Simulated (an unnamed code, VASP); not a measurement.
## AlZnInSe2S2: VASP beside the unnamed code

One calculation is typed for both programs; each brings its own data sets. How far apart do they land? The cell is invented: As first built, before any earlier steps moved the atoms or strained the cell (in the runner's words): In for half of the Al in the Al2ZnSe2S2 structure of space group C2. It may not be a known or stable phase. The cell is taken from a series of runs on this material, whose earlier steps may have relaxed, scaled, displaced or heated it; both programs get it as it stands.

Program: the unnamed code. Level of theory: plane waves, with VASP 6.6.1 beside it; LDA. Results are calculated unless marked as measured.

### Step 1. The structure

The structure is monoclinic, space group C2 (No. 5). The conventional cell has a = 7.521 Å, b = 11.008 Å, c = 5.352 Å, α = 90.00°, β = 134.61°, γ = 90.00°. Nearest to Al lie 2 S at 2.26 Å and 2 Se at 2.39 Å. Nearest to In lie 2 S at 2.47 Å and 2 Se at 2.55 Å. Zn has 2 S at 2.32 Å and 2 Se at 2.43 Å nearest. Nearest to Se lie 1 Al at 2.39 Å and 1 Zn at 2.43 Å and 1 In at 2.55 Å. S has 1 Al at 2.26 Å and 1 Zn at 2.32 Å and 1 In at 2.47 Å nearest. It derives from Al2ZnSe2S2. As first built, before any earlier steps moved the atoms or strained the cell (in the runner's words): In for half of the Al in the Al2ZnSe2S2 structure of space group C2. Farther neighbours and most contacts between anions are not listed.

### Step 2. The unnamed code: single point, LDA, pair 1

The unnamed code runs on its default PAW (the set named soft_2) files.

A single point takes one fixed geometry, so differences don't come from the geometry; what else differs is listed under the comparison.

Contents of input.yaml:

```yaml
crystal:
  lattice:
    - [5.35204043, 0.0, 0.0]
    - [0.070529585, 5.353957366, 0.0]
    - [-2.640755423, 2.676978683, 5.504037998]
  atoms:
    - { symbol: Al, position: [0.5047909614, 0.4952090386, 0.0095819228] }
    - { symbol: In, position: [0.2471489911, 0.2528510089, 0.4942979822] }
    - { symbol: Zn, position: [0.004765104, 0.995234896, 0.009530208] }
    - { symbol: Se, position: [0.6544208826, 0.8388928566, 0.7466896489] }
    - { symbol: Se, position: [0.0922687663, 0.4144174945, 0.7466896489] }
    - { symbol: S, position: [0.3984018232, 0.6418605737, 0.2466057947] }
    - { symbol: S, position: [0.8482039715, 0.1115336316, 0.2466057947] }
kpoints:
  mp_grid: { grid: [6, 6, 6] }
scf:
  occupations: { method: fixed }
hamiltonian:
  xc: lda
output:
  eigenvalues: true
  transmission:
    leads: [[0, 0]]
    kpoints: [[0.0, 0.0], [0.5, 0.0]]
    e_range: [-1.0, 2.6]
    de: 0.06
```

Launch:

```bash
$ dft run input.yaml --threads 2 --pin off --max-ram 4096MiB --backend cpu --events-out ev --progress --plain --runs-dir out
```

Numbers of over 12 decimals in the logs are rounded to 6 here.

What it wrote:

```text
Engine: dft, aarch64-unknown-linux-gnu
Pseudopotentials: kind: paw
Pseudopotential: Al, paw, valence charge 3, recommended cutoff 420 eV (normal), Al.paw
Pseudopotential: In, paw, valence charge 13, recommended cutoff 420 eV (normal), In.paw
Pseudopotential: Zn, paw, valence charge 12, recommended cutoff 420 eV (normal), Zn.paw
Pseudopotential: Se, paw, valence charge 16, recommended cutoff 420 eV (normal), Se.paw
Pseudopotential: S, paw, valence charge 6, recommended cutoff 420 eV (normal), S.paw
Functional definition: SPW92
  exchange = slater_x
  correlation = pw_c
Crystal: 7 atoms, lattice volume = 157.716 Å³
Basis set: ecut = 420 eV, 3051 PW (Γ)
Bands: 44, of which v1, the nominal top of the filled ones, is band 36 counted from 1 (35 counted from 0)
Symmetry: 2 space group operations
Space group: C2 (ITA 5), of the structure as read, at distance tolerance 5.4e-5 Å
k-points: 68 of 216 (time reversal used)
Non-local potential: Al, projectors of the file, l = 0: 2, l = 1: 2, l = 2: 1
Non-local potential: In, projectors of the file, l = 0: 2, l = 1: 2, l = 2: 2, l = 3: 2
Non-local potential: Zn, projectors of the file, l = 0: 2, l = 1: 2, l = 2: 3, l = 3: 1
Non-local potential: Se, projectors of the file, l = 0: 2, l = 1: 2, l = 2: 3, l = 3: 1
Non-local potential: S, projectors of the file, l = 0: 2, l = 1: 2, l = 2: 2
PAW form: soft (Blöchl's): semilocal exchange-correlation on the pseudo side does not see the compensation charge
PAW frozen core: Al, regenerated for the run's functional, and the local potential with it (the file was generated under x = pbe(κ = 0.804, μ = 0.219515), c = pbe(β = 0.066725))
PAW frozen core: In, regenerated for the run's functional, and the local potential with it (the file was generated under x = pbe(κ = 0.804, μ = 0.219515), c = pbe(β = 0.066725))
PAW frozen core: Zn, regenerated for the run's functional, and the local potential with it (the file was generated under x = pbe(κ = 0.804, μ = 0.219515), c = pbe(β = 0.066725))
PAW frozen core: Se, regenerated for the run's functional, and the local potential with it (the file was generated under x = pbe(κ = 0.804, μ = 0.219515), c = pbe(β = 0.066725))
PAW frozen core: S, regenerated for the run's functional, and the local potential with it (the file was generated under x = pbe(κ = 0.804, μ = 0.219515), c = pbe(β = 0.066725))
PAW one-centre angular grid: Al, 110 points (default); XC on 64 Gauss nodes
PAW one-centre angular grid: In, 590 points (default); XC on 64 Gauss nodes
PAW one-centre angular grid: Zn, 590 points (default); XC on 64 Gauss nodes
PAW one-centre angular grid: Se, 590 points (default); XC on 64 Gauss nodes
PAW one-centre angular grid: S, 110 points (default); XC on 64 Gauss nodes
Initial density: superposition of atomic densities (neutral atoms: chi_scale 0, normalization atom), corrected by the library's trained network
Initial wavefunctions: pseudopotential atomic-orbital guess
Functional: x = slater, c = lda
SCF iter   1: F=—  HF=-21727.124406 eV  |F-HF|=—  |Δ(HF+E_count)|=         —  Δρ=6.15e-3  dr2=5.04e-2  ethr=1.77e-3  ⟨swp⟩=5.0  Hψ=10787  notcnv=0  defer=386
preconditioner: auto → Resta (q_TF=auto, 2.394 Å⁻¹)  ε∞=4.4  [insulator: Δε(μ)=1.579 eV  Ē_g=11.635 eV  n_scr=36 (ndim 8)  ℏωp=21.3 eV  f_vac=0.014  ε∞_Penn≈4.4]
SCF iter   2: F=—  HF=-21727.111122 eV  |F-HF|=—  |Δ(HF+E_count)|=   1.33e-2  Δρ=2.83e-3  dr2=1.05e-2  ethr=7.00e-5  ⟨swp⟩=3.0  Hψ=5416  notcnv=0  defer=408
SCF iter   3: F=—  HF=-21727.108786 eV  |F-HF|=—  |Δ(HF+E_count)|=   2.34e-3  Δρ=1.31e-3  dr2=1.55e-3  ethr=1.46e-5  ⟨swp⟩=2.0  Hψ=4129  notcnv=0  defer=408
SCF iter   4: F=—  HF=-21727.108116 eV  |F-HF|=—  |Δ(HF+E_count)|=   6.70e-4  Δρ=3.87e-4  dr2=1.92e-4  ethr=2.15e-6  ⟨swp⟩=2.0  Hψ=4127  notcnv=0  defer=408
SCF iter   5: F=—  HF=-21727.108079 eV  |F-HF|=—  |Δ(HF+E_count)|=   3.76e-5  Δρ=8.73e-5  dr2=1.33e-5  ethr=2.66e-7  ⟨swp⟩=2.2  Hψ=3673  notcnv=0  defer=238
SCF iter   6: F=—  HF=-21727.108085 eV  |F-HF|=—  |Δ(HF+E_count)|=   5.83e-6  Δρ=2.65e-5  dr2=1.35e-6  ethr=1.85e-8  ⟨swp⟩=2.0  Hψ=5283  notcnv=0  defer=158
SCF iter   7: F=—  HF=-21727.108084 eV  |F-HF|=—  |Δ(HF+E_count)|=   4.52e-7  Δρ=8.56e-6  dr2=1.64e-7  ethr=1.88e-9  ⟨swp⟩=2.0  Hψ=5283  notcnv=0  defer=158
SCF iter   8: F=-21727.108084 eV  HF=-21727.108084 eV  |F-HF|=3.15e-9  |Δ(HF+E_count)|=   5.23e-8  Δρ=2.45e-6  dr2=1.15e-8  ethr=1.39e-10  ⟨swp⟩=9.6  Hψ=10795  notcnv=0
SCF 1 converged in 8 iterations: F = -21727.108084 eV  dr2 = 1.15e-8
  greatest PAW one-centre occupation: 1.000 electrons in one spin orbital (limit 2), on the Se atom at site 3 (counted from 0), in its partial waves of l = 2
transmission: 7 of 14 steps passed
transmission: 14 of 14 steps passed
SCF converged after 8 iterations
Free energy (F): -21727.108084 eV
Harris-Foulkes:  -21727.108084 eV  (|F-HF|=3.15e-9)
Internal energy: -21727.108084 eV  (E = F + TS)
E sigma→0 (E₀):  -21727.108084 eV
Fermi energy:    6.311517 eV
--- Per-component energies (eV) ---
  E_band       = -856.070932
  E_kinetic    = 854.735467
  E_local      = -9216.286720  (includes V_loc(G=0)·N_el)
  E_nonlocal   = -121.131898
  E_hartree    = 4237.540450
  E_xc         = -789.106708
  E_vxc        = -557.794218  (∫ρ·V_xc dr)
  E_paw        = -11007.528277  (= ΣΔE_a)
  E_vpaw       = -290.675658  (= ΣTr[D̂ρ^β])
  E_aug_tail   = -0.001536  (compensation charges beyond the density's cutoff)
  E_ewald      = -5691.967375
  E_core_change = 6.638514  (= ΣΔE_core)
  E_smearing   = -0.000000  (= −TS)
  E_closure    = 0.000000  (closes the sum)
  Σ components = -21727.108084   (vs F -21727.108084, Δ=0.00e0)
--- Band table (eV; the first three rows and the last of 68) ---
  k-point 0: bands = [... 32 lower, 4.1612, 6.0391, 6.0437, 6.3115, 7.9087, 8.7372, 9.2266, 10.8858, ... 4 higher]
  k-point 1: bands = [... 32 lower, 4.2529, 5.4707, 5.8716, 6.1597, 8.3647, 8.8959, 9.3423, 10.1569, ... 4 higher]
  k-point 2: bands = [... 32 lower, 4.4953, 4.5859, 5.4815, 5.8409, 8.5952, 9.2116, 9.2559, 9.3408, ... 4 higher]
  k-point 67: bands = [... 32 lower, 5.0829, 5.5419, 5.7247, 6.2449, 8.5528, 8.9143, 10.5329, 11.1480, ... 4 higher]
--- Transmission ---
  basis      : 245 plane waves across, 7 finite elements along
  points     : 2, as listed
  energies   : 61 from -1.000000 to 2.600000 eV about the Fermi level, 0.060000 eV apart; the leads are filled to 0.798616 eV, and channels, transmission and decay are at 0.800000 eV
  crystal 0  : In1Se2Zn1Al1S2, at the sites [0, 0], period 5.5040 Å: whole cells are its period
    offset         : up to 0.0000 Å between an atom of the period and one for which it stands
    channels       : 0.000000e0 a spin
    conductance    : none, the energies end too early or step too widely for 300 K: set another output.transmission.e_range or a lower de, or, where they end at an eighth of basis.ecutwfc, a higher one
    slowest decay  : 0.1464 /Å at (0.0000, 0.0000)
```

The job ended after 79 s (2 threads of Arm Neoverse V2, shared host; peak memory 0.84 GiB).

In the SCF lines HF is the Harris–Foulkes energy and dr2 the Hartree energy of the density residual, in eV; the loop may stop once dr2 is under the threshold and the program's other checks hold. Hψ counts applications of the Hamiltonian.

### Step 3. VASP: single point, LDA, pair 1

The same cell, functional (in two slightly different forms) and mesh now go to VASP, with its own data sets.

Lines of VASP's logs that name or quote its potential files are left out.

Contents of INCAR:

```
SYSTEM = AlZnInSe2S2
PREC = Accurate
ENCUT = 400
EDIFF = 1E-06
NELM = 120
ISMEAR = 0
SIGMA = 0.01
LREAL = .FALSE.
ALGO = Normal
GGA = PW92
NBANDS = 33
LORBIT = 11
LWAVE = .FALSE.
LCHARG = .FALSE.
ISIF = 2
LASPH = .TRUE.
GGA_COMPAT = .FALSE.
EFERMI = MIDGAP
KPAR = 2
```

Contents of POSCAR:

```
AlZnInSe2S2
1.0
    5.3520404300      0.0000000000      0.0000000000
    0.0705295850      5.3539573660      0.0000000000
   -2.6407554230      2.6769786830      5.5040379980
Al In Zn Se S
1 1 1 2 2
Direct
    0.5047909614      0.4952090386      0.0095819228
    0.2471489911      0.2528510089      0.4942979822
    0.0047651040      0.9952348960      0.0095302080
    0.6544208826      0.8388928566      0.7466896489
    0.0922687663      0.4144174945      0.7466896489
    0.3984018232      0.6418605737      0.2466057947
    0.8482039715      0.1115336316      0.2466057947
```

Contents of KPOINTS:

```
Automatic mesh
0
Gamma
6 6 6
0 0 0
```

The projector-augmented-wave data sets are Al, In_d, Zn, Se and S (LDA family, release 64).

Launch:

```bash
$ mpirun -np 2 vasp_std
```

What it wrote:

```text
[banner, memory and clock lines left out]
running    2 mpi-ranks, on    1 nodes
 distrk:  each k-point on    1 cores,    2 groups
 distr:  one band on    1 cores,    1 groups

 POSCAR found type information on POSCAR AlInZnSeS
 POSCAR found :  5 types and       7 ions
|                                                                             |
|               ----> ADVICE to this user running VASP <----                  |
|                                                                             |
|     You enforced a specific xc type in the INCAR file but a different       |
|     [... a line on the potential file left out ...]
|     I HOPE YOU KNOW WHAT YOU ARE DOING!                                     |
|                                                                             |

 LDA part: xc-table for (Slater(with rela. corr.)+PW92), standard interpolation
 POSCAR, INCAR and KPOINTS ok, starting setup
 FFT: planning ... GRIDC
 FFT: planning ... GRID_SOFT
 FFT: planning ... GRID
 WAVECAR not read
 entering main loop
       N       E                     dE             d eps       ncg     rms          rms(c)
DAV:   1     0.381269832111E+03    0.38127E+03   -0.19969E+04  4488   0.137E+03
DAV:   2     0.165183373521E+02   -0.36475E+03   -0.35137E+03  4828   0.341E+02
DAV:   3    -0.314749659053E+02   -0.47993E+02   -0.47293E+02  5516   0.132E+02
DAV:   4    -0.335331829663E+02   -0.20582E+01   -0.20488E+01  5494   0.294E+01
DAV:   5    -0.336115708928E+02   -0.78388E-01   -0.78355E-01  6357   0.584E+00    0.118E+01
DAV:   6    -0.322602692314E+02    0.13513E+01   -0.24974E+00  7360   0.490E+01    0.828E+00
DAV:   7    -0.322254063420E+02    0.34863E-01   -0.25492E+00  6318   0.105E+01    0.287E+00
DAV:   8    -0.321921677004E+02    0.33239E-01   -0.17297E-01  6734   0.382E+00    0.176E+00
DAV:   9    -0.321913327179E+02    0.83498E-03   -0.34899E-02  5396   0.899E-01    0.418E-01
DAV:  10    -0.321905007359E+02    0.83198E-03   -0.41626E-03  7058   0.640E-01    0.281E-01
DAV:  11    -0.321905769163E+02   -0.76180E-04   -0.13137E-03  5424   0.171E-01    0.926E-02
DAV:  12    -0.321905119181E+02    0.64998E-04   -0.15733E-04  6859   0.112E-01    0.517E-02
DAV:  13    -0.321905118073E+02    0.11076E-06   -0.86754E-05  5355   0.427E-02    0.103E-02
DAV:  14    -0.321905119314E+02   -0.12411E-06   -0.40540E-06  5601   0.231E-02
   1 F= -.32190512E+02 E0= -.32190512E+02  d E =0.000000E+00
```

OUTCAR, selected parts (step 3):

```text
ion  position               nearest neighbor table
   1  0.505  0.495  0.010-   7 2.26   6 2.26   5 2.39   4 2.39
   2  0.247  0.253  0.494-   7 2.47   6 2.47   4 2.55   5 2.55
   3  0.005  0.995  0.010-   6 2.32   7 2.32   4 2.43   5 2.43
   4  0.654  0.839  0.747-   1 2.39   3 2.43   2 2.55
   5  0.092  0.414  0.747-   1 2.39   3 2.43   2 2.55
   6  0.398  0.642  0.247-   1 2.26   3 2.32   2 2.47
   7  0.848  0.112  0.247-   1 2.26   3 2.32   2 2.47

  LATTYP: Found a base centered monoclinic cell.
 ALAT       =     7.5205861662
 B/A-ratio  =     1.4637257991
 C/A-ratio  =     0.7116520324
 COS(beta)  =    -0.7022738292

 Subroutine GETGRP returns: Found  2 space group operations
 (whereof  2 operations were pure point group operations)

The static configuration has the point symmetry C_2 .

 Found     68 irreducible k-points:

   k-points           NKPTS =     68   k-points in BZ     NKDIM =     68   number of bands    NBANDS=     33

   dimension x,y,z NGX =    36 NGY =   36 NGZ =   48
   dimension x,y,z NGXF=    72 NGYF=   72 NGZF=   96

   ENCUT  =  400.0 eV  29.40 Ry    5.42 a.u.   8.73  8.73 10.87*2*pi/ulx,y,z

   NELECT =      52.0000    total number of electrons

 k-points in reciprocal lattice and weights: Automatic mesh
   0.00000000  0.00000000  0.00000000       0.005
   0.16666667 -0.00000000  0.00000000       0.019
   0.33333333 -0.00000000 -0.00000000       0.019
   0.50000000 -0.00000000  0.00000000       0.009
   0.00000000  0.16666667  0.00000000       0.019
   0.16666667  0.16666667  0.00000000       0.009
   0.33333333  0.16666667  0.00000000       0.019
   0.50000000  0.16666667  0.00000000       0.019
  -0.33333333  0.16666667  0.00000000       0.019
[...]
0.33333333  0.33333333  0.50000000       0.009
   0.50000000  0.50000000  0.50000000       0.005

 average (electrostatic) potential at core
       1 -74.7193       2 -96.7488       3 -36.2750       4 -60.0870       5 -60.0870
       6 -87.8356       7 -87.8356

 E-fermi :   4.2936

 k-point     1 :       0.0000    0.0000    0.0000
  band No.  band energies     occupation
    ...
     22       1.1890      2.00000
     23       1.3238      2.00000
     24       3.2059      2.00000
     25       3.2075      2.00000
     26       3.4868      2.00000
     27       5.1003      0.00000
     28       5.9064      0.00000
     29       6.4057      0.00000
     30       8.0499      0.00000
     31       8.1177      0.00000
    ...

 k-point     2 :       0.1667   -0.0000    0.0000
  band No.  band energies     occupation
    ...
     22       1.2086      2.00000
     23       1.3977      2.00000
     24       2.5088      2.00000
     25       3.0517      2.00000
     26       3.1823      2.00000
     27       5.7832      0.00000
     28       6.4232      0.00000
     29       6.8714      0.00000
     30       7.5827      0.00000
     31       7.9576      0.00000
    ...

 k-point     3 :       0.3333   -0.0000   -0.0000
  band No.  band energies     occupation
    ...
     22       1.4035      2.00000
     23       1.6368      2.00000
     24       1.8550      2.00000
     25       2.5724      2.00000
     26       2.8933      2.00000
     27       6.4668      0.00000
     28       7.1963      0.00000
     29       7.6061      0.00000
     30       7.7573      0.00000
     31       8.0413      0.00000
    ...

  Total        0.0275086      0.0247613      0.0142527      0.0092082      0.0000000     -0.0000000
  in kB        0.2794494      0.2515410      0.1447873      0.0935424      0.0000000     -0.0000000
  external PRESSURE =       0.2252593 kB  Pullay stress =       0.0000000 kB

  energy-cutoff  :      400.00
  volume of cell :      157.72
      direct lattice vectors                 reciprocal lattice vectors
     5.352040430  0.000000000  0.000000000     0.186844627 -0.002461371  0.090842396
     0.070529585  5.353957366  0.000000000     0.000000000  0.186777729 -0.090842396
    -2.640755423  2.676978683  5.504037998     0.000000000  0.000000000  0.181684792

 POSITION                                       TOTAL-FORCE (eV/Angst)
 -----------------------------------------------------------------------------------
      2.71129      2.67698      0.05274        -0.000000     -0.000000      0.023100
      0.03526      2.67698      2.72063         0.000000     -0.000000     -0.019378
      0.07053      5.35396      0.05245        -0.000000     -0.000000      0.016563
      1.58983      6.49027      4.10981         0.006132     -0.015519     -0.014046
     -1.44877      4.21765      4.10981        -0.006132      0.015519     -0.014046
      1.52631      4.09665      1.35733         0.012658     -0.011491      0.003903
      3.89626      1.25730      1.35733        -0.012658      0.011491      0.003903
 -----------------------------------------------------------------------------------
    total drift:                               -0.000091      0.000094     -0.000700

  FREE ENERGIE OF THE ION-ELECTRON SYSTEM (eV)
  ---------------------------------------------------
  free  energy   TOTEN  =       -32.1905119314 eV

  energy  without entropy=      -32.1905119314  energy(sigma->0) =      -32.19051193

 total charge
# of ion       s       p       d       tot
------------------------------------------
    1        0.391   0.379   0.000   0.770
    2        0.824   0.738   9.926  11.488
    3        0.546   0.498   9.791  10.835
    4        1.467   2.406   0.031   3.904
    5        1.467   2.406   0.031   3.904
    6        1.335   2.401   0.000   3.736
    7        1.335   2.401   0.000   3.736
--------------------------------------------------
tot          7.365  11.229  19.780  38.374

[... 3 further parts left out ...]
```

The run ends at a pressure of 0.02 GPa, with forces up to 0.023 eV/Å.

### Step 4. Side by side

Known differences besides the potentials themselves: fixed occupations in the unnamed code, narrow Gaussian smearing in VASP; the data sets hold 72 valence electrons in the unnamed code (on its default PAW (the set named soft_2) files) and 52 in VASP; the cutoff is 420 eV in the unnamed code and 400 eV in VASP; VASP's log shows a relativistic correction to its local exchange, the unnamed code's none. Total energies have different zeros and are not compared.

Both answers:

| quantity | unnamed code | VASP | difference |
| --- | --- | --- | --- |
| gap on the k mesh (eV) | 1.597 | 1.613 | -0.016 |

A gap on the mesh is an upper bound, since the band edges may lie between its points.

[end of part 1 of 2]

[Lines on the potential files, build, host, timing and source positions are cut from VASP's logs without a mark.]

[Logs are printed without paths, hosts, clocks, repeated set-up lines and the standing remarks that a program may print on its own settings, such as how far it seeks lower states.]

[Hosts, paths, dates, database ids (printed as entryN), source tags and the programs' standing remarks are cut or masked in the printed files.]

[VASP runs that did not converge can be left out without a line of their own.]
